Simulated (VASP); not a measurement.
Crystal: LaSb.

```xyz
2
Lattice="0.0497 3.6867 3.6867 3.6867 0.0497 3.6867 3.6867 3.6867 0.0497" Properties=species:S:1:pos:R:3 pbc="T T T"
La    0.0106    0.0106    0.0106
Sb    1.8452    1.8452    1.8452
```

The cell was built by a generator and needn't be a form met in nature.

The cell isn't the ideal one: shear_111 strain +2.0%.

Base run:

* Program: VASP 6.6.1
* Functional: PBE
* Potentials or basis: VASP PAW PBE potentials, release 64 (La, Sb)
* Cutoff: 520 eV
* k mesh: 6 × 6 × 6
* Occupations: fermi-dirac, width 0.02 eV
* Spin: no spin polarisation


Question: The run is repeated on the same cell with these changes: functional from PBE to r2SCAN; occupations from fermi-dirac, width 0.02 eV to gaussian, width 0.01 eV. What comes out?

Answer: Band gap on the k mesh 1.56 eV, indirect (least direct gap 1.57 eV); pressure -0.7 GPa.

Caveats: spin-orbit coupling is left out, which moves the levels of the heavy elements; the PAW data sets were made with another functional, which shifts forces and pressure a little (some runs).

A k mesh can miss the band edges.

Not every run made on this cell is shown here.

Wall-clock times with 2 atoms in the input: PBE single point, 46 s; r2SCAN single point, 3.6 min. They ran on one MPI rank of AMD EPYC 7R43 (Zen 3). Launch command: `mpirun -np 1 vasp_std > vasp.out`. The times give a sense of scale, and aren't a controlled comparison. The hosts were shared, so the times are rough.
